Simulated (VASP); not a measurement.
Computed with PBE GGA, VASP's PBE PAW potentials (set 64) (plane waves; VASP 6.6.1).

VASP input:

INCAR:
```
SYSTEM = ZnCu2SnS4
PREC = Accurate
ENCUT = 300
EDIFF = 1E-6
NELM = 100
ALGO = Normal
LREAL = .FALSE.
LASPH = .TRUE.
ISMEAR = -1
SIGMA = 0.1
GGA = PE
LMAXMIX = 4
LWAVE = .FALSE.
LCHARG = .FALSE.
ISIF = 2
```

KPOINTS:
```
Automatic
0
gamma
  4 4 4
```

**POSCAR**
```
ZnCu2SnS4
1
   -2.7138010000     2.7138010000     5.4285260000
    2.7138010000    -2.7138010000     5.4285260000
    2.7138010000     2.7138010000    -5.4285260000
Zn Cu Sn S
1 2 1 4
Direct
  0.7500000000   0.2500000000   0.5000000000
  0.0000000000   0.0000000000   0.0000000000
  0.2500000000   0.7500000000   0.5000000000
  0.5000000000   0.5000000000   0.0000000000
  0.3643200000   0.3712400000   0.4775800000
  0.6287600000   0.1063400000   0.9930800000
  0.8936600000   0.8867400000   0.5224200000
  0.1132600000   0.6356800000   0.0069200000
```

POTCAR, in this order: Zn Cu Sn_d S (PBE.64 set). Program: vasp_std.

At this cut-off the stress carries a Pulay error, which pulls relaxed volumes low. Unless said otherwise, spin-orbit coupling is left out, though it shifts the bands of the heavy elements here.

Task: What does the run give for the energy per atom (σ→0), pressure, largest force?

Result: 
```json
{
 "energy per atom (σ→0)": "-4.069 eV/atom",
 "pressure": "1.17 GPa",
 "largest_force": "0.116 eV/Å"
}
```

File OSZICAR:
```
...
DAV:  11    -0.325563111586E+02   -0.20669E-02   -0.21165E-02  1952   0.187E+00    0.235E-01
DAV:  12    -0.325565951888E+02   -0.28403E-03   -0.26284E-03  1880   0.125E+00    0.855E-02
DAV:  13    -0.325567099472E+02   -0.11476E-03   -0.64630E-04  1776   0.296E-01    0.619E-02
DAV:  14    -0.325566600707E+02    0.49877E-04   -0.33421E-04  1872   0.347E-01    0.263E-02
DAV:  15    -0.325566732577E+02   -0.13187E-04   -0.80668E-05  1760   0.961E-02    0.105E-02
DAV:  16    -0.325566750231E+02   -0.17654E-05   -0.10935E-05  1632   0.454E-02    0.337E-03
DAV:  17    -0.325566756095E+02   -0.58638E-06   -0.19258E-06   880   0.144E-02
   1 F= -.32556676E+02 E0= -.32551079E+02  d E =-.111938E-01
```

The structure comes from a computed database's ZnCu2SnS4 entry. The cell was not relaxed at this level. The k-mesh is coarse (spacing up to 0.41 per Å, 2π included), so the numbers may not be converged in it.
